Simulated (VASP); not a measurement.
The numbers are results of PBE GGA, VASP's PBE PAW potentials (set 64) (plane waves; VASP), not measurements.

VASP input:

INCAR:
```
SYSTEM = CsI(110) slab
PREC = Normal; ENCUT = 400; LREAL = .False.
LASPH = .True.
EDIFF = 1E-5; NELM = 100; NELMIN = 4
ALGO = Normal; LMAXMIX = 4
ISMEAR = 0; SIGMA = 0.05
GGA = PE
IBRION = 2; NSW = 50; ISIF = 2
EDIFFG = -0.03
LWAVE = .True.; LCHARG = .False.
DIPOL = 0.5 0.5 0.5
LDIPOL = .True.; IDIPOL = 3
```

**POSCAR**
```
CsI(110) slab
1
    4.6709346625     0.0000000000     0.0000000000
    0.0000000000     6.6056991691     0.0000000000
    0.0000000000     0.0000000000    31.8455433138
Cs I
5 5
Direct
  0.0000000000   0.5000000000   0.2925710000
  0.0000000000   0.0000000000   0.3962850000
  0.0000000000   0.5000000000   0.5000000000
  0.0000000000   0.0000000000   0.6037150000
  0.0000000000   0.5000000000   0.7074290000
  0.5000000000   0.0000000000   0.2925710000
  0.5000000000   0.5000000000   0.3962850000
  0.5000000000   0.0000000000   0.5000000000
  0.5000000000   0.5000000000   0.6037150000
  0.5000000000   0.0000000000   0.7074290000
```

### KPOINTS
```
kpoints
0
Gamma
5 3 1
```

POTCAR, in this order: Cs_sv I (PBE.64 set). Program: vasp_std.

Output

OSZICAR:
```
       N       E                     dE             d eps       ncg     rms          rms(c)
DAV:   1     0.621663499471E+03    0.62166E+03   -0.23860E+04   608   0.100E+03
DAV:   2     0.679581036735E+02   -0.55371E+03   -0.54306E+03   864   0.207E+02
DAV:   3    -0.245909440936E+02   -0.92549E+02   -0.92401E+02   672   0.899E+01
DAV:   4    -0.279863951051E+02   -0.33955E+01   -0.33923E+01   768   0.219E+01
DAV:   5    -0.280418927274E+02   -0.55498E-01   -0.55484E-01   720   0.270E+00    0.371E+00
DAV:   6    -0.271261004233E+02    0.91579E+00   -0.12531E+00   672   0.270E+00    0.265E+00
DAV:   7    -0.268245589757E+02    0.30154E+00   -0.10654E+00   672   0.257E+00    0.169E+00
DAV:   8    -0.268022215649E+02    0.22337E-01   -0.13215E-01   672   0.131E+00    0.466E-01
DAV:   9    -0.267989143500E+02    0.33072E-02   -0.27319E-02   672   0.430E-01    0.241E-01
DAV:  10    -0.267972765827E+02    0.16378E-02   -0.43701E-03   672   0.213E-01    0.131E-01
DAV:  11    -0.267967385338E+02    0.53805E-03   -0.79320E-03   672   0.265E-01    0.970E-02
DAV:  12    -0.267986887187E+02   -0.19502E-02   -0.12833E-03   648   0.116E-01    0.605E-02
DAV:  13    -0.268005060329E+02   -0.18173E-02   -0.17168E-03   672   0.110E-01    0.374E-02
DAV:  14    -0.268010842129E+02   -0.57818E-03   -0.15477E-04   680   0.386E-02    0.348E-02
DAV:  15    -0.268015868839E+02   -0.50267E-03   -0.51627E-05   568   0.218E-02    0.232E-02
DAV:  16    -0.268022190422E+02   -0.63216E-03   -0.12160E-04   592   0.299E-02    0.956E-03
DAV:  17    -0.268024368130E+02   -0.21777E-03   -0.30480E-05   520   0.143E-02    0.727E-03
DAV:  18    -0.268026054660E+02   -0.16865E-03   -0.15469E-05   456   0.933E-03    0.785E-03
DAV:  19    -0.268026603536E+02   -0.54888E-04   -0.53544E-06   456   0.509E-03    0.589E-03
DAV:  20    -0.268027126337E+02   -0.52280E-04   -0.62762E-06   472   0.536E-03    0.231E-03
DAV:  21    -0.268027499079E+02   -0.37274E-04   -0.30005E-06   448   0.377E-03    0.399E-03
DAV:  22    -0.268027550582E+02   -0.51504E-05   -0.44336E-07   424   0.200E-03
   1 F= -.26802755E+02 E0= -.26802755E+02  d E =-.268028E+02
       N       E                     dE             d eps       ncg     rms          rms(c)
DAV:   1    -0.268035155161E+02   -0.76561E-03   -0.77630E-02   672   0.760E-01    0.454E-02
DAV:   2    -0.268036872934E+02   -0.17178E-03   -0.19244E-03   648   0.130E-01    0.177E-02
DAV:   3    -0.268036850439E+02    0.22495E-05   -0.20621E-05   528   0.178E-02    0.131E-02
DAV:   4    -0.268036845971E+02    0.44685E-06   -0.69196E-06   432   0.109E-02
   2 F= -.26803685E+02 E0= -.26803685E+02  d E =-.929539E-03
       N       E                     dE             d eps       ncg     rms          rms(c)
DAV:   1    -0.268045208047E+02   -0.83576E-03   -0.69721E-01   592   0.228E+00    0.132E-01
DAV:   2    -0.268060716332E+02   -0.15508E-02   -0.17291E-02   616   0.391E-01    0.544E-02
DAV:   3    -0.268060471272E+02    0.24506E-04   -0.19954E-04   688   0.534E-02    0.423E-02
DAV:   4    -0.268060378430E+02    0.92842E-05   -0.41381E-05   632   0.254E-02
   3 F= -.26806038E+02 E0= -.26806038E+02  d E =-.328278E-02
       N       E                     dE             d eps       ncg     rms          rms(c)
DAV:   1    -0.268029710356E+02    0.30761E-02   -0.27838E+00   576   0.456E+00    0.263E-01
DAV:   2    -0.268092462826E+02   -0.62752E-02   -0.69802E-02   624   0.786E-01    0.111E-01
DAV:   3    -0.268091487483E+02    0.97534E-04   -0.81573E-04   688   0.108E-01    0.864E-02
DAV:   4    -0.268091009263E+02    0.47822E-04   -0.17342E-04   672   0.521E-02    0.578E-02
DAV:   5    -0.268091210227E+02   -0.20096E-04   -0.14680E-04   680   0.545E-02    0.264E-02
DAV:   6    -0.268091633085E+02   -0.42286E-04   -0.88302E-05   704   0.313E-02    0.127E-02
DAV:   7    -0.268091876506E+02   -0.24342E-04   -0.12162E-05   472   0.122E-02    0.134E-02
DAV:   8    -0.268092131945E+02   -0.25544E-04   -0.80507E-06   440   0.128E-02    0.841E-03
DAV:   9    -0.268092500349E+02   -0.36840E-04   -0.13550E-05   464   0.119E-02    0.551E-03
DAV:  10    -0.268092534890E+02   -0.34541E-05   -0.30062E-06   432   0.583E-03
   4 F= -.26809253E+02 E0= -.26809253E+02  d E =-.649843E-02
       N       E                     dE             d eps       ncg     rms          rms(c)
DAV:   1    -0.267826892533E+02    0.26561E-01   -0.11173E+01   576   0.920E+00    0.559E-01
DAV:   2    -0.268093292132E+02   -0.26640E-01   -0.29652E-01   616   0.161E+00    0.221E-01
DAV:   3    -0.268088082670E+02    0.52095E-03   -0.33564E-03   688   0.221E-01    0.172E-01
DAV:   4    -0.268085413767E+02    0.26689E-03   -0.72877E-04   672   0.105E-01    0.113E-01
DAV:   5    -0.268084985295E+02    0.42847E-04   -0.44158E-04   672   0.961E-02    0.531E-02
DAV:   6    -0.268085759463E+02   -0.77417E-04   -0.29461E-04   752   0.641E-02    0.224E-02
DAV:   7    -0.268086215092E+02   -0.45563E-04   -0.62765E-05   600   0.253E-02    0.236E-02
DAV:   8    -0.268086461754E+02   -0.24666E-04   -0.17200E-05   512   0.192E-02    0.170E-02
DAV:   9    -0.268087405613E+02   -0.94386E-04   -0.54297E-05   536   0.304E-02    0.189E-02
DAV:  10    -0.268087435522E+02   -0.29908E-05   -0.13834E-05   480   0.108E-02
   5 F= -.26808744E+02 E0= -.26808744E+02  d E =-.598849E-02
       N       E                     dE             d eps       ncg     rms          rms(c)
DAV:   1    -0.268026134121E+02    0.61271E-02   -0.35714E+00   576   0.533E+00    0.304E-01
DAV:   2    -0.268106390046E+02   -0.80256E-02   -0.90387E-02   624   0.916E-01    0.119E-01
DAV:   3    -0.268104317158E+02    0.20729E-03   -0.10600E-03   688   0.126E-01    0.916E-02
DAV:   4    -0.268103044498E+02    0.12727E-03   -0.21225E-04   672   0.587E-02    0.600E-02
DAV:   5    -0.268102461713E+02    0.58279E-04   -0.15064E-04   680   0.562E-02    0.269E-02
DAV:   6    -0.268102447086E+02    0.14627E-05   -0.84022E-05   712   0.314E-02
   6 F= -.26810245E+02 E0= -.26810245E+02  d E =-.748965E-02
       N       E                     dE             d eps       ncg     rms          rms(c)
DAV:   1    -0.268102834950E+02   -0.37324E-04   -0.24376E-01   592   0.145E+00    0.768E-02
DAV:   2    -0.268108272261E+02   -0.54373E-03   -0.62455E-03   624   0.252E-01    0.312E-02
DAV:   3    -0.268108129261E+02    0.14300E-04   -0.88809E-05   688   0.364E-02    0.276E-02
DAV:   4    -0.268108089255E+02    0.40006E-05   -0.58572E-06   424   0.966E-03
   7 F= -.26810809E+02 E0= -.26810809E+02  d E =-.564217E-03
```

**OUTCAR**
```
------------------------ aborting loop because EDIFF is reached ----------------------------------------
  FORCE on cell =-STRESS in cart. coord.  units (eV):
  Direction    XX          YY          ZZ          XY          YZ          ZX
  --------------------------------------------------------------------------------------
  Total        0.3439972     -2.1480276     -0.2242444      0.0000000      0.0000000      0.0000000
  in kB        0.5609114     -3.5025085     -0.3656460      0.0000000      0.0000000      0.0000000
  external PRESSURE =      -1.1024144 kB  Pullay stress =       0.0000000 kB
  volume of cell :      982.59
      direct lattice vectors                 reciprocal lattice vectors
     4.670934662  0.000000000  0.000000000     0.214089914  0.000000000  0.000000000
     0.000000000  6.605699169  0.000000000     0.000000000  0.151384429  0.000000000
     0.000000000  0.000000000 31.845543314     0.000000000  0.000000000  0.031401568
 POSITION                                       TOTAL-FORCE (eV/Angst)
 -----------------------------------------------------------------------------------
      0.00000      3.30285      9.38181         0.000000      0.000000      0.004520
      0.00000      0.00000     12.59115         0.000000     -0.000000     -0.018263
      0.00000      3.30285     15.92277         0.000000      0.000000     -0.000000
      0.00000      0.00000     19.25439         0.000000      0.000000      0.018263
      0.00000      3.30285     22.46374        -0.000000      0.000000     -0.004520
      2.33547      0.00000      9.30383         0.000000      0.000000      0.013112
      2.33547      3.30285     12.59404         0.000000      0.000000      0.020408
      2.33547      0.00000     15.92277         0.000000      0.000000     -0.000000
      2.33547      3.30285     19.25150         0.000000      0.000000     -0.020408
      2.33547      6.60570     22.54171         0.000000      0.000000     -0.013112
 -----------------------------------------------------------------------------------
    total drift:                               -0.000000      0.000000      0.000000
  FREE ENERGIE OF THE ION-ELECTRON SYSTEM (eV)
  ---------------------------------------------------
  free  energy   TOTEN  =       -26.8108089255 eV

  energy  without entropy=      -26.8108089255  energy(sigma->0) =      -26.81080893

 reached required accuracy - stopping structural energy minimisation
```
(Selected blocks of OUTCAR.)

CONTCAR:
```
CsI(110) slab
   1.00000000000000
     4.6709346624999997    0.0000000000000000    0.0000000000000000
     0.0000000000000000    6.6056991691000002    0.0000000000000000
     0.0000000000000000    0.0000000000000000   31.8455433138000004
  Cs              I
     5     5
Direct
     0.0000000000000000    0.5000000000000000    0.2946034835284569
     0.0000000000000000    0.0000000000000000    0.3953820045907705
     0.0000000000000000    0.5000000000000000    0.5000000000000000
     0.0000000000000000    0.0000000000000000    0.6046179954092294
     0.0000000000000000    0.5000000000000000    0.7053965164715432
     0.5000000000000000    0.0000000000000000    0.2921549500239343
     0.5000000000000000    0.5000000000000000    0.3954727592504339
     0.5000000000000000    0.0000000000000000    0.5000000000000000
     0.5000000000000000    0.5000000000000000    0.6045272407495661
     0.5000000000000000    1.0000000000000000    0.7078450499760656
```

The cell is a thin slab with vacuum, built from CsI (CsCl type): (110) face.
